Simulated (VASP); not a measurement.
# H13O6F in VASP: further runs, part 2 of 2

VASP 6.6.1.

## (5) Molecular dynamics, PBE+D3(BJ)

File INCAR:

```
PREC = Accurate
ENCUT = 520
EDIFF = 1E-5
ISMEAR = -1
SIGMA = 0.02
LREAL = Auto
LASPH = T
NELM = 100
ALGO = Normal
ISIF = 2
LWAVE = F
LCHARG = F
GGA = PE
IVDW = 12
IBRION = 0
NSW = 40
POTIM = 0.75
TEBEG = 500.0
TEEND = 500.0
ISYM = 0
NELMIN = 4
RANDOM_SEED = 458773 0 0
MDALGO = 1
ANDERSEN_PROB = 0.0
```

File KPOINTS:

```
regular mesh
0
Gamma
  1 1 1
```

File POSCAR:

```
H13O6F
1.0
    5.5526620000      0.0000000000      0.0000000000
    0.0000000000      5.5526620000      0.0000000000
    0.0000000000      0.0000000000      5.5526620000
O H F
6 13 1
Direct
    0.4923175300      0.8192719000      0.7999257300
    0.7863479100      0.6926845500      0.2732523000
    0.3279707100      0.1705628700      0.4749461900
    1.0072652400      0.2276851100      0.8221279500
    0.1516822900      0.9253098800      0.1396956400
    0.5700089000      0.3204435200      1.0701832900
    0.4592770100      0.9325589100      0.6760076300
    0.6554072200      0.7970791200      0.8307268200
    0.7078818800      0.5649920900      0.2136909100
    0.8588848600      0.6568293300      0.4319580500
    0.4396424200      0.2943582700      0.4083526400
    0.2413419900      0.0887338700      0.3311650700
    1.1029929600      0.1841501900      0.6775667500
    1.0410604400      0.1211127400      0.9641878700
   -0.0054034400      0.8215062600      0.1238510100
    0.2788254900      0.8608525400      0.0225271600
    0.4254424000      0.3778926200      0.9795353700
    0.6574889800      0.2924518800      0.9249314500
    0.9932139700      0.4755595400      0.8067528700
    0.9525597600      0.6427966800      0.7474707400
```

Potentials or basis: VASP PAW PBE potentials, release 64 (O, H, F).

Started as:

```bash
cat potpaw_PBE.64/O/POTCAR potpaw_PBE.64/H/POTCAR potpaw_PBE.64/F/POTCAR > POTCAR
mpirun -np 1 vasp_gam > vasp.out
```

OUTCAR:

```text
PREC = Accurate
   ENCUT = 520
   EDIFF = 1E-5
   ISMEAR = -1
   LREAL = Auto
   LASPH = T
   NELM = 100
   ISIF = 2
   GGA = PE
   IVDW = 12
   IBRION = 0
   NSW = 40
   POTIM = 0.75
   TEBEG = 500.0
   ISYM = 0
   NELMIN = 4
 IVDW          = 12

 ion  position               nearest neighbor table
   1  0.492  0.819  0.800-   8 0.93   7 0.95
   2  0.786  0.693  0.273-   9 0.90  10 0.99
   3  0.328  0.171  0.475-  11 1.00  12 1.04
   4  0.007  0.228  0.822-  13 0.99  14 1.00  19 1.38
   5  0.152  0.925  0.140-  16 1.02  15 1.05
   6  0.570  0.320  0.070-  18 0.95  17 1.00
   7  0.459  0.933  0.676-   1 0.95
   8  0.655  0.797  0.831-   1 0.93
   9  0.708  0.565  0.214-   2 0.90
  10  0.859  0.657  0.432-   2 0.99
  11  0.440  0.294  0.408-   3 1.00
[... 373 lines left out ...]
--------------------------------------- Ionic step       38  -------------------------------------------

 number of electron      56.0000018 magnetization

------------------------ aborting loop because EDIFF is reached ----------------------------------------
[... 131 lines left out ...]
--------------------------------------- Ionic step       40  -------------------------------------------

 number of electron      56.0000008 magnetization

 Free energy of the ion-electron system (eV)
  ---------------------------------------------------
  ext. energy  EPLUGINS =         0.00000000
  ---------------------------------------------------
  free energy    TOTEN  =       -95.34131213 eV

  energy without entropy =      -95.34131213  energy(sigma->0) =      -95.34131213

 E-fermi :  -2.6425     XC(G=0):  -7.4748

 val. band max:       -3.1485201482   @ k =   0.0000   0.0000   0.0000
 cond. band min:       1.8656896749   @ k =   0.0000   0.0000   0.0000
 fundamental gap:      5.0142098231
 Fermi energy:        -2.6425143553

 k-point     1 :       0.0000    0.0000    0.0000
  band No.  band energies     occupation
      1     -25.1103      2.00000
      2     -22.6409      2.00000
      3     -21.7125      2.00000
      4     -21.5748      2.00000
      5     -21.1673      2.00000
      6     -20.9135      2.00000
[... 88 lines left out ...]
  ENERGY OF THE ELECTRON-ION-THERMOSTAT SYSTEM (eV)
  ---------------------------------------------------
% ion-electron   TOTEN  =       -96.133973  see above
  kinetic energy EKIN   =         1.336718
  kin. lattice  EKIN_LAT=         0.000000  (temperature  544.28 K)
  nose potential ES     =         0.000000
  nose kinetic   EPS    =         0.000000
  ---------------------------------------------------
  total energy   ETOTAL =       -94.797255 eV
```

OSZICAR:

```text
N       E                     dE             d eps       ncg     rms          rms(c)
DAV:   1     0.468420505083E+03    0.46842E+03   -0.32887E+04    78   0.137E+03
[... 281 lines left out ...]
     39 T=   601. E= -.94805554E+02 F= -.96280499E+02 E0= -.96280499E+02  EK= 0.14749E+01 SP= 0.00E+00 SK= 0.00E+00
       N       E                     dE             d eps       ncg     rms          rms(c)
DAV:   1    -0.953382352061E+02    0.14958E+00   -0.48450E-02   108   0.381E+00    0.150E-01
DAV:   2    -0.953414088984E+02   -0.31737E-02   -0.34052E-02    85   0.110E+00    0.103E-01
DAV:   3    -0.953413441608E+02    0.64738E-04   -0.26293E-04   100   0.110E-01    0.721E-02
DAV:   4    -0.953413104867E+02    0.33674E-04   -0.19899E-04    93   0.101E-01    0.280E-02
DAV:   5    -0.953413121271E+02   -0.16404E-05   -0.37974E-05    92   0.397E-02
     40 T=   544. E= -.94797255E+02 F= -.96133973E+02 E0= -.96133973E+02  EK= 0.13367E+01 SP= 0.00E+00 SK= 0.00E+00
```

CONTCAR:

```text
H13O6F
   1.00000000000000
     5.5526619999999998    0.0000000000000000    0.0000000000000000
     0.0000000000000000    5.5526619999999998    0.0000000000000000
     0.0000000000000000    0.0000000000000000    5.5526619999999998
  O               H               F
     6    13     1
Direct
     0.4977517860819822    0.7873831437931902    0.8332884230174246
     0.7825855450976851    0.6785305225064155    0.2923315615506367
     0.3101547575247493    0.1670082799770522    0.5058050432591181
    -0.0083728266738446    0.2424110072492300    0.8289177875035745
     0.2003495609074497    0.9335057072521074    0.1200218632332457
     0.5314561614425934    0.3305562060500586    0.0123434140283831
[... 12 lines left out ...]
     0.9869955659773207    0.4867856044437566    0.7950006991461672
     0.9604716844622074    0.6594460885989205    0.7306401937307637

  0.11959665E-02 -0.80135113E-02  0.21170897E-02
 -0.93418229E-03 -0.54047512E-02  0.26465947E-02
  0.10747898E-02 -0.30085602E-02  0.50689462E-02
 -0.14069760E-02  0.10446189E-01 -0.93288805E-03
  0.63958659E-02 -0.10944746E-03  0.31208492E-02
 -0.57456491E-02  0.76080370E-02 -0.11477479E-01
[... 12 lines left out ...]
 -0.21870708E-01 -0.58811145E-02 -0.25737760E-01
  0.27351045E-02 -0.18902849E-02 -0.26757155E-02

           1
  0.750000000000000
  0.10000000E+01  0.00000000E+00  0.00000000E+00  0.00000000E+00
  0.49791333E+00  0.78630076E+00  0.83357438E+00
  0.78245936E+00  0.67780050E+00  0.29268904E+00
  0.31029993E+00  0.16660191E+00  0.50648971E+00
  0.99143713E+00  0.24382198E+00  0.82879178E+00
  0.20121345E+00  0.93349092E+00  0.12044340E+00
  0.53068009E+00  0.33158383E+00  0.10793147E-01
[... 52 lines left out ...]
  0.00000000E+00  0.00000000E+00  0.00000000E+00
  0.00000000E+00  0.00000000E+00  0.00000000E+00
```

Wall time 4.7 min (1 thread of Intel Xeon 6975P-C (Granite Rapids), shared host); peak memory 0.28 GiB.

What came out:

```
Dispersion energy per atom : -0.040 eV
```

Step by step:
| step | potential energy change (eV) | largest force (eV/Å) | pressure (GPa) | volume (Å³) | temperature (K) |
| --- | --- | --- | --- | --- | --- |
| 1 | 0.0000 | 5.7328 | 3.76 | 171.20 | 495 |
| 2 | -0.1019 | 3.4082 | 3.12 | 171.20 | 531 |
| 3 | -0.1721 | 3.1061 | 2.21 | 171.20 | 559 |
| 4 | -0.1528 | 3.6620 | 1.39 | 171.20 | 553 |
| 5 | -0.0946 | 3.2797 | 0.81 | 171.20 | 530 |
| 6 | -0.0336 | 3.1785 | 0.48 | 171.20 | 506 |
| 7 | 0.0132 | 3.3942 | 0.40 | 171.20 | 487 |
| 8 | 0.0199 | 3.3342 | 0.47 | 171.20 | 485 |
| 9 | -0.0345 | 2.9944 | 0.60 | 171.20 | 507 |
| 10 | -0.1233 | 2.3354 | 0.77 | 171.20 | 540 |
| 11 | -0.1594 | 2.2338 | 1.06 | 171.20 | 553 |
| 12 | -0.0663 | 2.5524 | 1.50 | 171.20 | 515 |
| 13 | 0.1331 | 4.0006 | 1.92 | 171.20 | 438 |
| 14 | 0.2738 | 5.5907 | 1.91 | 171.20 | 385 |
| 15 | 0.1966 | 4.8770 | 1.22 | 171.20 | 414 |
| 16 | -0.0037 | 2.5620 | 0.16 | 171.20 | 490 |
| 17 | -0.1354 | 2.1606 | -0.63 | 171.20 | 543 |
| 18 | -0.1380 | 2.5127 | -0.80 | 171.20 | 545 |
| 19 | -0.0431 | 2.6330 | -0.32 | 171.20 | 508 |
| 20 | 0.0873 | 3.0399 | 0.55 | 171.20 | 457 |
| 21 | 0.1566 | 3.8179 | 1.43 | 171.20 | 431 |
| 22 | 0.0852 | 4.2748 | 1.99 | 171.20 | 459 |
| 23 | -0.0898 | 3.7759 | 2.20 | 171.20 | 526 |
| 24 | -0.2377 | 2.6896 | 2.30 | 171.20 | 584 |
| 25 | -0.2504 | 2.5569 | 2.51 | 171.20 | 588 |
| 26 | -0.0973 | 3.4256 | 2.83 | 171.20 | 528 |
| 27 | 0.1106 | 5.7950 | 2.91 | 171.20 | 450 |
| 28 | 0.1450 | 5.8527 | 2.37 | 171.20 | 436 |
| 29 | -0.0057 | 3.4008 | 1.25 | 171.20 | 491 |
| 30 | -0.1191 | 2.5224 | 0.17 | 171.20 | 535 |
| 31 | -0.0998 | 2.3208 | -0.44 | 171.20 | 530 |
| 32 | -0.0125 | 2.9617 | -0.60 | 171.20 | 496 |
| 33 | 0.0485 | 3.5358 | -0.47 | 171.20 | 473 |
| 34 | 0.0398 | 3.7170 | -0.23 | 171.20 | 476 |
| 35 | -0.0224 | 3.6507 | 0.08 | 171.20 | 500 |
| 36 | -0.1130 | 3.3394 | 0.43 | 171.20 | 537 |
| 37 | -0.2187 | 2.7460 | 0.83 | 171.20 | 579 |
| 38 | -0.3005 | 2.2920 | 1.32 | 171.20 | 610 |
| 39 | -0.2811 | 3.0296 | 1.98 | 171.20 | 601 |
| 40 | -0.1346 | 4.3824 | 2.69 | 171.20 | 544 |
